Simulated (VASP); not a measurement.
All values below come from PBEsol GGA, VASP's PBE PAW potentials (set 64) (plane waves; VASP).

VASP input:

POSCAR:
```
Ge
1
    0.0000000000     2.7316257587     2.7316257587
    2.7316257587     0.0000000000     2.7316257587
    2.7316257587     2.7316257587     0.0000000000
Ge
2
Direct
  0.0000000000   0.0000000000   0.0000000000
  0.2500000000   0.2500000000   0.2500000000
```

**INCAR**
```
# general
SYSTEM  = Ge
PREC    = Accurate
ENCUT   = 500   # plane-wave cut-off (eV)
LREAL   = .FALSE.   # projection in real space or not
LASPH   = .TRUE.   # aspherical one-centre terms

# electronic loop
EDIFF   = 1E-6   # SCF stop (eV)
NELM    = 100   # most electronic steps
ALGO    = Normal
LMAXMIX = 4   # l cut-off of mixed one-centre charges

# smearing
ISMEAR  = 0
SIGMA   = 0.05   # width (eV)

# functional
GGA     = PS   # PBEsol

# ions
IBRION  = 2   # conjugate gradients
NSW     = 40   # most ionic steps
ISIF    = 3   # ions, shape and volume
EDIFFG  = -0.02
PSTRESS = 200   # kbar

# output
LWAVE   = .FALSE.
LCHARG  = .FALSE.
```

### KPOINTS
```
Automatic mesh
0
gamma
  8 8 8
0 0 0
```

POTCAR, in this order: Ge_d (PBE.64 set). Program: vasp_std.

Energy and stress use the plane-wave basis of the starting cell.

### Question
Estimate the energy per atom (σ→0), volume per atom.

### Answer

The energy per atom (σ→0) is -4.733 eV/atom. The volume per atom is 18.94 Å³/atom.

**OSZICAR**
```
...
DAV:   2    -0.105657977597E+02    0.30669E+01   -0.40038E+00  1344   0.423E+01    0.604E+00
DAV:   3    -0.953195150645E+01    0.10338E+01   -0.20742E+00  1374   0.279E+01    0.115E+00
DAV:   4    -0.947898575638E+01    0.52966E-01   -0.13353E-01  1388   0.702E+00    0.656E-01
DAV:   5    -0.946570436426E+01    0.13281E-01   -0.15301E-02  1326   0.228E+00    0.245E-01
DAV:   6    -0.946573445012E+01   -0.30086E-04   -0.37138E-04  1344   0.273E-01    0.353E-02
DAV:   7    -0.946569196306E+01    0.42487E-04   -0.20161E-04  1394   0.328E-01    0.411E-03
DAV:   8    -0.946569230470E+01   -0.34164E-06   -0.61154E-06  1116   0.276E-02
   3 F= -.47366427E+01 E0= -.47366401E+01  d E =-.992696E-01
```

The compound is Ge in the diamond structure. This run relaxes it under an external pressure of 20 GPa, where germanium's diamond structure is no longer the stable phase (it gives way to β-tin under pressure). F and E0 in the last OSZICAR line include the pressure–volume term and are for the two-atom cell, so they aren't the energy per atom, though they happen to lie close to it. Symmetry was kept, so distortions that lower it aren't found.
